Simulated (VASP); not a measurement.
# MgTe in VASP 6.6.1, single-point calculation

INCAR

```
NSW = 0
ENCUT = 100
LCHARG = .FALSE.
SIGMA = 0.02
EDIFF = 1E-7
NELM = 90
LASPH = .TRUE.
LREAL = .FALSE.
LWAVE = .FALSE.
PREC = Accurate
NBANDS = 11
ISMEAR = -1
ISIF = 2
IBRION = -1
GGA = PE
```

KPOINTS

```
KPOINTS created by Atomic Simulation Environment
0
Gamma
8 8 8
0 0 0
```

POSCAR

```
Mg Te
 1.0000000000000000
     0.0000000000000000    3.3103829093999999    3.3103829093999999
     3.3103829093999999    0.0000000000000000    3.3103829093999999
     3.3103829093999999    3.3103829093999999    0.0000000000000000
 Mg  Te
   1   1
Cartesian
  0.0000000000000000  0.0000000000000000  0.0000000000000000
  1.6551914547000000  1.6551914547000000  1.6551914547000000
```

The recommended PBE PAW datasets give the neutral cell 8 valence electrons.

Command

```
mpirun -np 1 vasp_std
```

OSZICAR

```
N       E                     dE             d eps       ncg     rms          rms(c)
DAV:   1     0.392959015277E+01    0.39296E+01   -0.13700E+03   652   0.158E+02
DAV:   2    -0.633843082909E+01   -0.10268E+02   -0.10107E+02   755   0.442E+01
DAV:   3    -0.661920483237E+01   -0.28077E+00   -0.28068E+00   772   0.762E+00
DAV:   4    -0.662047255111E+01   -0.12677E-02   -0.12677E-02   732   0.558E-01
DAV:   5    -0.662047985934E+01   -0.73082E-05   -0.73082E-05   785   0.352E-02    0.984E+00
DAV:   6    -0.642978944006E+01    0.19069E+00   -0.34649E-01   662   0.184E+00    0.640E+00
DAV:   7    -0.640555504691E+01    0.24234E-01   -0.29035E-01   719   0.176E+00    0.147E+00
DAV:   8    -0.640326662113E+01    0.22884E-02   -0.27428E-02   671   0.552E-01    0.287E-01
DAV:   9    -0.640332606470E+01   -0.59444E-04   -0.62480E-04   767   0.118E-01    0.131E-01
DAV:  10    -0.640349700382E+01   -0.17094E-03   -0.31343E-04   704   0.725E-02    0.130E-01
DAV:  11    -0.640350076959E+01   -0.37658E-05   -0.58904E-05   758   0.248E-02    0.305E-02
DAV:  12    -0.640350606212E+01   -0.52925E-05   -0.11264E-05   740   0.129E-02    0.976E-03
DAV:  13    -0.640350647558E+01   -0.41346E-06   -0.41066E-07   752   0.249E-03    0.571E-03
DAV:  14    -0.640350628861E+01    0.18697E-06   -0.13317E-07   734   0.136E-03    0.111E-03
DAV:  15    -0.640350619502E+01    0.93586E-07   -0.39153E-09   373   0.298E-04
   1 F= -.64035062E+01 E0= -.64035062E+01  d E =-.416879E-11
```

It converged. Results: gap between bands v and c on the k mesh 2.08 eV; least direct gap on the k mesh 2.08 eV; pressure -2.4 GPa. Band v is the last that the valence electrons fill when counted band by band, and c is the next.

**Question.** What is wrong with this input?

**Answer.** Cutoff far too low. On sound settings PBE gives a gap of 2.10 eV on its mesh and a pressure of -1.6 GPa for the intended cell. This run's energy (σ→0) differs from it by -9 meV an atom.

The VASP run behind this (2 atoms in its input) took 2.4 s (wall time) on one MPI rank of Intel Xeon 6975P-C. The host was shared, so the time is rough.
